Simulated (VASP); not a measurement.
Level of theory: PBEsol GGA, VASP's PBE PAW potentials (set 64) (plane waves; VASP).

VASP ran on this input.

File POSCAR:
```
NbIr
1
    2.8441586705    -0.0000000000     0.0000000000
   -0.0000000000     2.8441586705    -0.0000000000
    0.0000000000    -0.0000000000     3.8423316502
Nb Ir
1 1
Direct
  0.5000000000   0.5000000000   0.5000000000
  0.0000000000   0.0000000000   1.0000000000
```

### KPOINTS
```
kpoints
0
Gamma
 12 12 9
```

### INCAR
```
EDIFF=1E-6   ! SCF stop (eV)
LCHARG=.False.
SYSTEM=NbIr
LASPH=.True.   ! aspherical one-centre terms
ISMEAR=1
GGA=PS
LMAXMIX=6
LWAVE=.False.
LREAL=.False.
PREC=Accurate
SIGMA=0.1   ! width (eV)
ISIF=3
NSW=60   ! most ionic steps
EDIFFG=-0.01   ! ionic stop
NELM=100
IBRION=2   ! conjugate gradients
ENCUT=400   ! plane-wave cut-off (eV)
ALGO=Normal   ! blocked Davidson
```

POTCAR, in this order: Nb_sv Ir (PBE.64 set). Program: vasp_std.

Unless said otherwise, spin-orbit coupling is left out, though it shifts the bands of the heavy elements here.

**Question.** Predict the energy per atom (σ→0) and band gap (on the k-mesh).

**Answer.** 
- energy per atom (σ→0) = -10.931 eV/atom
- band gap (on the k-mesh) = none (metal, semimetal or under 0.01 eV)

**OSZICAR**
```
...
DAV:   1    -0.218625889291E+02   -0.11554E-02   -0.39407E-02  4235   0.272E+00    0.252E-01
DAV:   2    -0.218618797596E+02    0.70917E-03   -0.42155E-03  5518   0.805E-01    0.120E-01
DAV:   3    -0.218616840483E+02    0.19571E-03   -0.15751E-03  7489   0.383E-01    0.628E-02
DAV:   4    -0.218615939212E+02    0.90127E-04   -0.57411E-04  6913   0.224E-01    0.379E-02
DAV:   5    -0.218616008915E+02   -0.69704E-05   -0.20477E-05  5750   0.488E-02    0.186E-02
DAV:   6    -0.218616085282E+02   -0.76367E-05   -0.32725E-05  7270   0.327E-02    0.970E-03
DAV:   7    -0.218616082668E+02    0.26141E-06   -0.92731E-07  2579   0.104E-02
   5 F= -.21861608E+02 E0= -.21861624E+02  d E =-.278295E-04
```

The structure comes from a computed database's NbIr entry (P4/mmm); how it stands against other phases isn't given here. This run relaxes it. Symmetry was kept, so distortions that lower it aren't found. The start is the result of an earlier pass.
